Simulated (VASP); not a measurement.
Computed with PBE GGA, VASP's PBE PAW potentials (set 64) (plane waves; VASP).

A VASP calculation is set up with these files.

File KPOINTS:
```
Automatic mesh
0
Gamma
6 6 4
0 0 0
```

**INCAR**
```
ALGO  =  Normal
EDIFF  =  1E-6
ENCUT  =  300
GGA  =  PE
ISIF  =  2
ISMEAR  =  1
LASPH  =  .TRUE.
LCHARG  =  .FALSE.
LMAXMIX  =  6
LREAL  =  .FALSE.
LWAVE  =  .FALSE.
NELM  =  100
PREC  =  Accurate
SIGMA  =  0.136
SYSTEM  =  TaSi2
```

**POSCAR**
```
TaSi2
1
    4.7686300000     0.0000000000     0.0000000000
   -2.3843150000     4.1297550000     0.0000000000
    0.0000000000     0.0000000000     6.5214100000
Ta Si
3 6
Direct
 -0.0043310000   0.4972030000   0.1659730000
  0.5007890000  -0.0046020000   0.4957530000
  0.4982990000   0.4931700000   0.8360760000
  0.8449710000   0.6882850000   0.5048050000
  0.1554070000   0.8385780000   0.8300340000
  0.3214370000   0.1590280000   0.1659280000
  0.1502380000   0.3117750000   0.5007860000
  0.8427740000   0.1672360000   0.8342900000
  0.6904150000   0.8493270000   0.1663530000
```

POTCAR, in this order: Ta_pv Si (PBE.64 set). Program: vasp_std.

**Question.** What will the output report for the number of irreducible k-points (NKPTS), largest plane-wave count, number of space-group operations, FFT grid (NGX, NGY, NGZ)?

**Answer.** 
| Quantity | Value |
|---|---|
| number of irreducible k-points (NKPTS) | 76 |
| largest plane-wave count | 1531 |
| number of space-group operations | 1 |
| FFT grid (NGX, NGY, NGZ) | 28 × 28 × 40 |

The structure comes from a computed database's TaSi2 entry; how it stands against other phases isn't given here. The cell was not relaxed at this level, atoms are displaced from their ideal sites. The electron count is odd and the run is not spin-polarised, which forces a metal.
